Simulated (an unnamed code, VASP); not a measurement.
# ZrSnSe3 in two plane-wave programs

Aim: how closely do two programs agree when they are given the same cell, functional and k mesh? The cell is generated by rule, not measured, and may not be a known phase. The cell is taken from a series of runs on this material, whose earlier steps may have relaxed, scaled, displaced or heated it; both programs get it as it stands.

Main program and level: unnamed code; plane waves, with VASP 6.6.1 beside it; LDA.

### 1. Starting point

The structure is cubic, space group Pm-3m (No. 221). Conventional cell: a = 5.106 Å, b = 5.106 Å, c = 5.106 Å, α = 90.00°, β = 90.00°, γ = 90.00°. Sn has 12 Se at 3.61 Å nearest. Nearest to Zr lie 6 Se at 2.55 Å. Nearest to Se lie 2 Zr at 2.55 Å. Farther neighbours and most contacts between anions are not listed.

### 2. VASP: relaxation of cell and atoms, LDA

The relaxed volume is the usual yardstick between codes: in a stiff, nearly cubic crystal its relative difference is about their pressure difference at one cell divided by the bulk modulus.

Lines of VASP's logs that name or quote its potential files are left out.

Input file INCAR:

```
SYSTEM = ZrSnSe3
PREC = Accurate
ENCUT = 500
EDIFF = 1E-07
NELM = 120
ISMEAR = 0
SIGMA = 0.1
LREAL = .FALSE.
ALGO = Normal
GGA = PW92
NBANDS = 28
LASPH = .TRUE.
LORBIT = 11
LWAVE = .FALSE.
LCHARG = .FALSE.
ISIF = 3
IBRION = 2
NSW = 80
EDIFFG = -0.005
GGA_COMPAT = .FALSE.
NELMIN = 4
KPAR = 2
```

Input file POSCAR:

```
ZrSnSe3
1.0
    5.1056270000      0.0000000000      0.0000000000
    0.0000000000      5.1056270000      0.0000000000
    0.0000000000      0.0000000000      5.1056270000
Sn Zr Se
1 1 3
Direct
    0.0000000000      0.0000000000      0.0000000000
    0.5000000000      0.5000000000      0.5000000000
    0.5000000000      0.5000000000      0.0000000000
    0.5000000000      0.0000000000      0.5000000000
    0.0000000000      0.5000000000      0.5000000000
```

Input file KPOINTS:

```
Automatic mesh
0
Gamma
6 6 6
0 0 0
```

Potentials, in the order of the species: Sn_d, Zr_sv and Se (LDA family, release 64).

Launch:

```console
mpirun -np 2 vasp_std
```

Numbers of over 12 decimals in the logs are rounded to 6 here.

The program printed:

```text
[banner, memory and clock lines left out]
running    2 mpi-ranks, on    1 nodes
 distrk:  each k-point on    1 cores,    2 groups
 distr:  one band on    1 cores,    1 groups

 POSCAR found type information on POSCAR SnZrSe
 POSCAR found :  3 types and       5 ions
|                                                                             |
|               ----> ADVICE to this user running VASP <----                  |
|                                                                             |
|     You enforced a specific xc type in the INCAR file but a different       |
|     [... a line on the potential file left out ...]
|     I HOPE YOU KNOW WHAT YOU ARE DOING!                                     |
|                                                                             |

 LDA part: xc-table for (Slater(with rela. corr.)+PW92), standard interpolation
 POSCAR, INCAR and KPOINTS ok, starting setup
 FFT: planning ... GRIDC
 FFT: planning ... GRID_SOFT
 FFT: planning ... GRID
 WAVECAR not read
 entering main loop
       N       E                     dE             d eps       ncg     rms          rms(c)
DAV:   1     0.416236103753E+03    0.41624E+03   -0.20075E+04  1136   0.160E+03
DAV:   2     0.225172747023E+02   -0.39372E+03   -0.38345E+03  1232   0.435E+02
DAV:   3    -0.281215895387E+02   -0.50639E+02   -0.48431E+02  1692   0.139E+02
DAV:   4    -0.314311942080E+02   -0.33096E+01   -0.32941E+01  1680   0.288E+01
DAV:   5    -0.315808609312E+02   -0.14967E+00   -0.14958E+00  1724   0.447E+00    0.174E+01
DAV:   6    -0.291826274537E+02    0.23982E+01   -0.63031E+00  1236   0.120E+01    0.734E+00
DAV:   7    -0.289988083825E+02    0.18382E+00   -0.10123E+00  1608   0.436E+00    0.345E+00
DAV:   8    -0.289823377180E+02    0.16471E-01   -0.11482E-01  1316   0.181E+00    0.999E-01
DAV:   9    -0.289800341127E+02    0.23036E-02   -0.34961E-02  1536   0.110E+00    0.250E-01
DAV:  10    -0.289788038545E+02    0.12303E-02   -0.39207E-03  1288   0.330E-01    0.145E-01
DAV:  11    -0.289788341644E+02   -0.30310E-04   -0.60308E-04  1464   0.178E-01    0.214E-02
DAV:  12    -0.289788386072E+02   -0.44428E-05   -0.42494E-05  1648   0.353E-02    0.106E-02
DAV:  13    -0.289788355981E+02    0.30091E-05   -0.12347E-05  1336   0.219E-02    0.382E-03
DAV:  14    -0.289788354125E+02    0.18557E-06   -0.14128E-06  1360   0.844E-03    0.962E-04
DAV:  15    -0.289788354096E+02    0.28649E-08   -0.14736E-07   928   0.231E-03
   1 F= -.28978835E+02 E0= -.28973268E+02  d E =-.289788E+02
 curvature:   0.00 expect dE= 0.000E+00 dE for cont linesearch  0.000E+00
 trial: gam= 0.00000 g(F)=  0.000E+00 g(S)=  0.325E-03 ort = 0.000E+00 (trialstep = 0.100E+01)
 search vector abs. value=  0.325E-03
 bond charge predicted
       N       E                     dE             d eps       ncg     rms          rms(c)
DAV:   1    -0.289816481282E+02   -0.28127E-02   -0.75894E-02  1208   0.253E+00    0.419E-01
DAV:   2    -0.289794463758E+02    0.22018E-02   -0.60342E-03  1284   0.650E-01    0.150E-01
DAV:   3    -0.289789091663E+02    0.53721E-03   -0.13223E-03  1404   0.296E-01    0.446E-02
DAV:   4    -0.289788828420E+02    0.26324E-04   -0.30777E-04  1828   0.949E-02    0.403E-02
DAV:   5    -0.289788834873E+02   -0.64531E-06   -0.16695E-05  1412   0.211E-02    0.253E-02
DAV:   6    -0.289788859509E+02   -0.24636E-05   -0.22320E-05  1952   0.202E-02    0.379E-03
DAV:   7    -0.289788858909E+02    0.60061E-07   -0.45199E-07  1280   0.453E-03
   2 F= -.28978886E+02 E0= -.28973330E+02  d E =-.504812E-04
 trial-energy change:   -0.000050  1 .order   -0.000051   -0.000325    0.000224
 step:   0.5923(harm=  0.5923)  dis= 0.00000  next Energy=   -28.978932 (dE=-0.962E-04)
 bond charge predicted
       N       E                     dE             d eps       ncg     rms          rms(c)
DAV:   1    -0.289793942361E+02   -0.50829E-03   -0.12600E-02  1212   0.103E+00    0.171E-01
DAV:   2    -0.289790253811E+02    0.36886E-03   -0.10014E-03  1296   0.265E-01    0.613E-02
DAV:   3    -0.289789365264E+02    0.88855E-04   -0.21959E-04  1400   0.121E-01    0.182E-02
DAV:   4    -0.289789319883E+02    0.45381E-05   -0.49321E-05  1780   0.384E-02    0.163E-02
DAV:   5    -0.289789321154E+02   -0.12712E-06   -0.30592E-06  1436   0.907E-03    0.101E-02
DAV:   6    -0.289789325214E+02   -0.40596E-06   -0.36075E-06  1944   0.793E-03    0.166E-03
DAV:   7    -0.289789325123E+02    0.90531E-08   -0.69598E-08   740   0.208E-03
   3 F= -.28978933E+02 E0= -.28973372E+02  d E =-.971027E-04
 curvature:  -0.30 expect dE=-0.246E-07 dE for cont linesearch -0.246E-07
 trial: gam= 0.00000 g(F)=  0.700E-67 g(S)=  0.830E-07 ort =-0.519E-05 (trialstep = 0.918E+00)
 search vector abs. value=  0.831E-07
 reached required accuracy - stopping structural energy minimisation
```

From OUTCAR (step 2):

```text
ion  position               nearest neighbor table
   1  0.000  0.000  0.000-
   2  0.500  0.500  0.500-   3 2.55   4 2.55   5 2.55   3 2.55   4 2.55   5 2.55
   3  0.500  0.500  0.000-   2 2.55   2 2.55
   4  0.500  0.000  0.500-   2 2.55   2 2.55
   5  0.000  0.500  0.500-   2 2.55   2 2.55

  LATTYP: Found a simple cubic cell.
 ALAT       =     5.1056270000

 Subroutine GETGRP returns: Found 48 space group operations
 (whereof 48 operations were pure point group operations)

The static configuration has the point symmetry O_h .

 Found     20 irreducible k-points:

   k-points           NKPTS =     20   k-points in BZ     NKDIM =     20   number of bands    NBANDS=     28

   dimension x,y,z NGX =    40 NGY =   40 NGZ =   40
   dimension x,y,z NGXF=    80 NGYF=   80 NGZF=   80

   ENCUT  =  500.0 eV  36.75 Ry    6.06 a.u.   9.31  9.31  9.31*2*pi/ulx,y,z

   NELECT =      44.0000    total number of electrons

 k-points in reciprocal lattice and weights: Automatic mesh
   0.00000000  0.00000000  0.00000000       0.005
   0.16666667  0.00000000  0.00000000       0.028
   0.33333333  0.00000000  0.00000000       0.028
   0.50000000  0.00000000  0.00000000       0.014
   0.16666667  0.16666667  0.00000000       0.056
   0.33333333  0.16666667  0.00000000       0.111
   0.50000000  0.16666667  0.00000000       0.056
   0.33333333  0.33333333  0.00000000       0.056
   0.50000000  0.33333333  0.00000000       0.056
[...]
0.50000000  0.50000000  0.33333333       0.028
   0.50000000  0.50000000  0.50000000       0.005

 average (electrostatic) potential at core
       1-103.2243       2 -79.0646       3 -59.1287       4 -59.1287       5 -59.1287

 E-fermi :   4.9188

 k-point     1 :       0.0000    0.0000    0.0000
  band No.  band energies     occupation
    ...
     21       4.0263      2.00000
     22       4.0263      2.00000
     23       4.9249      0.93179
     24       4.9249      0.93179
     25       4.9249      0.93179
     26       7.2503      0.00000
     27       7.2506      0.00000
     28       7.3101      0.00000

 k-point     2 :       0.1667    0.0000    0.0000
  band No.  band energies     occupation
    ...
     19       3.3586      2.00000
     20       3.3842      2.00000
     21       3.9471      2.00000
     22       3.9471      2.00000
     23       4.9424      0.73910
     24       5.6710      0.00000
     25       5.6710      0.00000
     26       6.5486      0.00000
     27       7.0442      0.00000
     28       7.0442      0.00000

 k-point     3 :       0.3333    0.0000    0.0000
  band No.  band energies     occupation
    ...
     18       2.3231      2.00000
     19       3.1165      2.00000
     20       3.1168      2.00000
     21       4.0477      2.00000
     22       4.0477      2.00000
     23       4.9782      0.40121
     24       5.4573      0.00000
     25       6.2291      0.00000
     26       6.2291      0.00000
     27       7.0720      0.00000
    ...

  Total       -0.0016933     -0.0016933     -0.0016933     -0.0000000      0.0000000     -0.0000000
  in kB       -0.0203479     -0.0203479     -0.0203479     -0.0000000      0.0000000     -0.0000000
  external PRESSURE =      -0.0203479 kB  Pullay stress =       0.0000000 kB

  energy-cutoff  :      500.00
  volume of cell :      133.33
      direct lattice vectors                 reciprocal lattice vectors
     5.108718552 -0.000000000  0.000000000     0.195743803 -0.000000000  0.000000000
     0.000000000  5.108718552  0.000000000     0.000000000  0.195743803 -0.000000000
    -0.000000000  0.000000000  5.108718552    -0.000000000 -0.000000000  0.195743803

 POSITION                                       TOTAL-FORCE (eV/Angst)
 -----------------------------------------------------------------------------------
      0.00000      0.00000      0.00000         0.000000     -0.000000      0.000000
      2.55436      2.55436      2.55436         0.000000      0.000000      0.000000
      2.55436      2.55436      0.00000         0.000000     -0.000000      0.000000
      2.55436      0.00000      2.55436        -0.000000      0.000000      0.000000
     -0.00000      2.55436      2.55436        -0.000000      0.000000      0.000000
 -----------------------------------------------------------------------------------
    total drift:                                0.000000      0.000000     -0.000000

  FREE ENERGIE OF THE ION-ELECTRON SYSTEM (eV)
  ---------------------------------------------------
  free  energy   TOTEN  =       -28.9789325123 eV

  energy  without entropy=      -28.9678108507  energy(sigma->0) =      -28.97337168

 reached required accuracy - stopping structural energy minimisation

 total charge
# of ion       s       p       d       tot
------------------------------------------
    1        1.423   0.439   9.949  11.811
    2        2.189   6.028   1.620   9.837
    3        1.467   2.414   0.023   3.905
    4        1.467   2.414   0.023   3.905
    5        1.467   2.414   0.023   3.905
--------------------------------------------------
tot          8.014  13.710  11.638  33.362

[... 3 further parts left out ...]
```

The k-mesh is coarse for a metal.

### 3. The unnamed code: relaxation of cell and atoms, LDA

The unnamed code runs on its default PAW (the set named soft_2) files.

The same cell, functional (in two slightly different forms), mesh and smearing now go to the unnamed code, which takes its cutoff from its data sets.

Input file input.yaml:

```yaml
crystal:
  lattice:
    - [5.1056270333, 0.0, 0.0]
    - [0.0, 5.1056270333, 0.0]
    - [0.0, 0.0, 5.1056270333]
  atoms:
    - { symbol: Sn, position: [0.0, 0.0, 0.0] }
    - { symbol: Zr, position: [0.5, 0.5, 0.5] }
    - { symbol: Se, position: [0.5, 0.5, 0.0] }
    - { symbol: Se, position: [0.5, 0.0, 0.5] }
    - { symbol: Se, position: [0.0, 0.5, 0.5] }
kpoints:
  mp_grid: { grid: [6, 6, 6] }
hamiltonian:
  xc: lda
scf:
  occupations: { method: gaussian, width: 0.1 }
output:
  forces: true
  stress: true
  eigenvalues: true
relax:
  adjacent_minimum: "off"
  f_tol: 0.003
  max_steps: 80
  cell: { stress_tol: 0.03 }
```

Launch:

```console
dft run input.yaml --threads 4 --pin off --max-ram 8192MiB --backend cpu --events-out ev --progress --plain --runs-dir out
```

The program printed:

```text
Engine: dft, aarch64-unknown-linux-gnu
Pseudopotentials: kind: paw
Pseudopotential: Sn, paw, valence charge 14, recommended cutoff 420 eV (normal), Sn.paw
Pseudopotential: Zr, paw, valence charge 12, recommended cutoff 420 eV (normal), Zr.paw
Pseudopotential: Se, paw, valence charge 16, recommended cutoff 420 eV (normal), Se.paw
Functional definition: SPW92
  exchange = slater_x
  correlation = pw_c
Crystal: 5 atoms, lattice volume = 133.091 Å³
Basis set: ecut = 420 eV, 2553 PW (Γ)
Bands: 45, of which v1, the nominal top of the filled ones, is band 37 counted from 1 (36 counted from 0)
Symmetry: 48 space group operations
Space group: Pm-3m (ITA 221), of the structure as read, at distance tolerance 5.1e-5 Å
k-points: 20 of 216
Non-local potential: Sn, projectors of the file, l = 0: 2, l = 1: 2, l = 2: 2, l = 3: 2
Non-local potential: Zr, projectors of the file, l = 0: 3, l = 1: 2, l = 2: 2, l = 3: 2
Non-local potential: Se, projectors of the file, l = 0: 2, l = 1: 2, l = 2: 3, l = 3: 1
PAW form: soft (Blöchl's): semilocal exchange-correlation on the pseudo side does not see the compensation charge
PAW frozen core: Sn, regenerated for the run's functional, and the local potential with it (the file was generated under x = pbe(κ = 0.804, μ = 0.219515), c = pbe(β = 0.066725))
PAW frozen core: Zr, regenerated for the run's functional, and the local potential with it (the file was generated under x = pbe(κ = 0.804, μ = 0.219515), c = pbe(β = 0.066725))
PAW frozen core: Se, regenerated for the run's functional, and the local potential with it (the file was generated under x = pbe(κ = 0.804, μ = 0.219515), c = pbe(β = 0.066725))
PAW one-centre angular grid: Sn, 590 points (default); XC on 64 Gauss nodes
PAW one-centre angular grid: Zr, 590 points (default); XC on 64 Gauss nodes
PAW one-centre angular grid: Se, 590 points (default); XC on 64 Gauss nodes
Initial density: superposition of atomic densities (neutral atoms: chi_scale 0, normalization atom), corrected by the library's trained network
Initial wavefunctions: pseudopotential atomic-orbital guess
Functional: x = slater, c = lda
SCF iter   1: F=—  HF=-26109.533264 eV  |F-HF|=—  |Δ(HF+E_count)|=         —  Δρ=5.69e-3  dr2=4.79e-2  ethr=1.77e-3  ⟨swp⟩=6.9  Hψ=3270  notcnv=0
preconditioner: auto → LDOS  [metal: Δε(μ)=0.028 eV  Ē_g=7.789 eV  σ=0.100 eV  W_gap=0.16  n_scr=32 (ndim 8)  ℏωp=16.4 eV  f_vac=0.016  D(μ)=1.78/eV (n_scr^D=6)  β→1.0]
SCF iter   2: F=—  HF=-26109.533465 eV  |F-HF|=—  |Δ(HF+E_count)|=   2.01e-4  Δρ=4.14e-3  dr2=5.16e-2  ethr=6.47e-5  ⟨swp⟩=2.2  Hψ=1560  notcnv=0  defer=25
SCF iter   3: F=—  HF=-26109.520163 eV  |F-HF|=—  |Δ(HF+E_count)|=   1.33e-2  Δρ=2.49e-4  dr2=3.85e-4  ethr=6.47e-5  ⟨swp⟩=2.0  Hψ=1320  notcnv=0  defer=25
SCF iter   4: F=—  HF=-26109.520044 eV  |F-HF|=—  |Δ(HF+E_count)|=   1.19e-4  Δρ=7.78e-5  dr2=1.40e-5  ethr=5.21e-7  ⟨swp⟩=2.0  Hψ=1754  notcnv=0  defer=4
SCF iter   5: F=—  HF=-26109.520034 eV  |F-HF|=—  |Δ(HF+E_count)|=   1.04e-5  Δρ=4.39e-5  dr2=4.47e-6  ethr=1.89e-8  ⟨swp⟩=2.0  Hψ=1603  notcnv=0  defer=4
SCF iter   6: F=-26109.520032 eV  HF=-26109.520032 eV  |F-HF|=9.47e-8  |Δ(HF+E_count)|=   1.49e-6  Δρ=7.82e-6  dr2=8.89e-8  ethr=1.35e-10  ⟨swp⟩=7.7  Hψ=4641  notcnv=0
SCF 1 converged in 6 iterations: F = -26109.520032 eV  dr2 = 8.89e-8
  greatest PAW one-centre occupation: 1.000 electrons in one spin orbital (limit 2), on the Se atom at site 4 (counted from 0), in its partial waves of l = 2
relax step   1: F+E_penalty+E_count = -26109.52003224 eV  Δ(F+E_penalty+E_count) = +0.000e0 eV  max|allowed force component| = 1.579e-29 eV/Å  Δτ_max = 0.0000 Å  P = -0.006 GPa  Ω = 133.091 Å³  (6 SCF iters, dr2 threshold 1.00e-7 eV, accepted)
Initial density: handed on by an earlier stage of this run
Initial wavefunctions: pseudopotential atomic-orbital guess (no wavefunctions were taken with the density)
iter 1 solved again at ethr=2.39e-7 eV; its pass at ethr=3.10e-3 eV (dr2=1.77e-4 eV) is discarded
SCF iter   1: F=—  HF=-26109.520038 eV  |F-HF|=—  |Δ(HF+E_count)|=         —  Δρ=8.15e-6  dr2=8.87e-8  ethr=2.39e-7  ⟨swp⟩=3.0  Hψ=5295  notcnv=0
eigensolver tolerance schedule: the retry pair's looser diagonalisation over-reported the residual by 1991.29 of it (diagonalisation noise at 0.18 of the residual, at the tolerance the schedule requests for it); recorded, not acted on — ethr = c·dr2/N_el stays at c = 1.0e-1
preconditioner: auto → LDOS  [metal: Δε(μ)=0.008 eV  Ē_g=7.762 eV  σ=0.100 eV  W_gap=0.04  n_scr=32 (ndim 8)  ℏωp=16.4 eV  f_vac=0.015  D(μ)=2.22/eV (n_scr^D=6)  β→1.0]
SCF iter   2: F=—  HF=-26109.520032 eV  |F-HF|=—  |Δ(HF+E_count)|=   5.42e-6  Δρ=6.42e-6  dr2=1.05e-7  ethr=1.20e-10  ⟨swp⟩=2.7  Hψ=1743  notcnv=0
SCF iter   3: F=—  HF=-26109.520032 eV  |F-HF|=—  |Δ(HF+E_count)|=   3.61e-8  Δρ=5.17e-7  dr2=6.38e-10  ethr=1.20e-10  ⟨swp⟩=2.0  Hψ=1625  notcnv=0
SCF iter   4: F=—  HF=-26109.520032 eV  |F-HF|=—  |Δ(HF+E_count)|=  1.78e-10  Δρ=1.34e-7  dr2=5.79e-11  ethr=1.00e-12  ⟨swp⟩=2.0  Hψ=1623  notcnv=0
SCF iter   5: F=-26109.520032 eV  HF=-26109.520032 eV  |F-HF|=1.46e-11  |Δ(HF+E_count)|=  2.55e-11  Δρ=2.15e-8  dr2=6.03e-13  ethr=1.00e-12  ⟨swp⟩=5.9  Hψ=4206  notcnv=0
SCF 2 converged in 5 iterations: F = -26109.520032 eV  dr2 = 6.03e-13
  greatest PAW one-centre occupation: 1.000 electrons in one spin orbital (limit 2), on the Se atom at site 2 (counted from 0), in its partial waves of l = 2
relax step   2: F+E_penalty+E_count = -26109.52003231 eV  Δ(F+E_penalty+E_count) = -6.905e-8 eV  max|allowed force component| = 9.756e-30 eV/Å  Δτ_max = 0.0000 Å  P = -0.006 GPa  Ω = 133.091 Å³  stress off target by 6.00e-3 GPa  SCF on the basis re-selected at this cell (its energy is not comparable with the rows above)  (5 SCF iters)
basis re-selected at this cell: Δ(F+E_penalty+E_count) = -6.905e-8 eV, ΔP = -0.000 GPa vs the last step (what re-selecting the basis moved, of the pressure what is left beyond the Pulay correction that the steps carried, after the strain that the cell walked since its last selection, with what the two solves' SCF thresholds leave and, on support functions, any second-order correction that the steps lacked; it is no m [...]
SCF converged after 5 iterations
Free energy (F): -26109.520032 eV
Harris-Foulkes:  -26109.520032 eV  (|F-HF|=1.46e-11)
Internal energy: -26109.508938 eV  (E = F + TS)
E sigma→0 (E₀):  -26109.514485 eV
Entropy (-TS):   -0.011094 eV (-2.219 meV/atom)
Fermi energy:    8.768059 eV
--- Per-component energies (eV) ---
  E_band       = -1403.634464
  E_kinetic    = 879.871698
  E_local      = -9357.296372  (includes V_loc(G=0)·N_el)
  E_nonlocal   = -1715.981783
  E_hartree    = 4581.716616
  E_xc         = -852.247941
  E_vxc        = -586.795548  (∫ρ·V_xc dr)
  E_paw        = -12318.204954  (= ΣΔE_a)
  E_vpaw       = 213.136133  (= ΣTr[D̂ρ^β])
  E_aug_tail   = -0.001816  (compensation charges beyond the density's cutoff)
  E_ewald      = -7334.811771
  E_core_change = 7.447386  (= ΣΔE_core)
  E_smearing   = -0.011094  (= −TS)
  E_closure    = 0.000000  (closes the sum)
  Σ components = -26109.520032   (vs F -26109.520032, Δ=0.00e0)
--- Forces (eV/Å), atoms counted from 1 ---
  atom   1  Sn    -0.00000000    -0.00000000     0.00000000
  atom   2  Zr     0.00000000     0.00000000     0.00000000
  atom   3  Se     0.00000000    -0.00000000     0.00000000
  atom   4  Se    -0.00000000     0.00000000     0.00000000
  atom   5  Se     0.00000000     0.00000000     0.00000000
  max |Σ_I F_I| component: 1.43e-29 eV/Å
--- Stress (GPa, compression-positive) ---
       -0.006001      -0.000000       0.000000
       -0.000000      -0.006001       0.000000
        0.000000       0.000000      -0.006001
  P = ⅓ Tr σ = -0.0060 GPa (-0.060 kbar)
--- Band table (eV; the first three rows and the last of 20) ---
  k-point 0: bands = [... 33 lower, 7.3835, 7.8707, 7.8707, 7.8707, 8.7767, 8.7767, 8.7767, 11.1057, ... 4 higher]
  k-point 1: bands = [... 33 lower, 7.2021, 7.2308, 7.7919, 7.7919, 8.7943, 9.5232, 9.5232, 10.3980, ... 4 higher]
  k-point 2: bands = [... 33 lower, 6.9582, 6.9633, 7.8928, 7.8928, 8.8301, 9.3038, 10.0814, 10.0814, ... 4 higher]
  k-point 19: bands = [... 33 lower, 4.6544, 8.7968, 8.7968, 8.7968, 10.0751, 10.0751, 10.0751, 12.8822, ... 4 higher]
--- Relaxed structure (1 steps of the walk, 1 accepted, 1 SCFs on fresh bases) ---
  F+E_penalty+E_count = -26109.52003231 eV   max|allowed force component| = 9.756e-30 eV/Å   (the final SCF, on the basis selected at the relaxed cell)
  cell:  # Å, volume = 133.0906 Å³
    - [5.1056270333, 0.0, 0.0]
    - [0.0, 5.1056270333, 0.0]
    - [0.0, 0.0, 5.1056270333]
  atoms:
    - { symbol: Sn, position: [0.0, 0.0, 0.0] }
    - { symbol: Zr, position: [0.5, 0.5, 0.5] }
    - { symbol: Se, position: [0.5, 0.5, 0.0] }
    - { symbol: Se, position: [0.5, 0.0, 0.5] }
    - { symbol: Se, position: [0.0, 0.5, 0.5] }
```

Run time: 5.2 s. Hardware: 4 threads of Arm Neoverse V1, shared host; peak memory 0.59 GiB.

The column dr2 measures how far the density is from self-consistency, as an energy; F and HF (Harris–Foulkes) agree once it is small.

(Part 1 of 2 ends here.)

[Lines on the potential files, build, host, timing and source positions are cut from VASP's logs without a mark.]

[Logs are printed without paths, hosts, clocks, repeated set-up lines and the standing remarks that a program may print on its own settings, such as how far it seeks lower states.]

[Hosts, paths, dates, database ids (printed as entryN), source tags and the programs' standing remarks are cut or masked in the printed files.]

[VASP runs that did not converge can be left out without a line of their own.]
